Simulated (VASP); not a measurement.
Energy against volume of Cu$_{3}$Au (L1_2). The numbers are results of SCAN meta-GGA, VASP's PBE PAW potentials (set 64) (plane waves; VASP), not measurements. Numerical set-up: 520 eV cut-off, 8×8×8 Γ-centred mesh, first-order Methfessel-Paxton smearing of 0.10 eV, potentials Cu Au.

| V (Å³/atom) | E (eV/atom) |
|---|---|
| 12.377 | -28.73231 |
| 12.760 | -28.74122 |
| 13.142 | -28.73871 |
| 13.525 | -28.72543 |

Task: Fit these four points and predict the energy of the run at 11.994 Å³/atom.

Result: A cubic in V^(−2/3), the third-order Birch-Murnaghan form, passes through the four points with V0 = 12.86 Å³/atom and B0 = 158 GPa, and gives -28.7113 eV/atom there. The run gave -28.7073 eV/atom, +4.0 meV/atom from the fit; all five points give B0 = 166 GPa.

The compound is Cu3Au in the L1_2 structure. It was relaxed first.
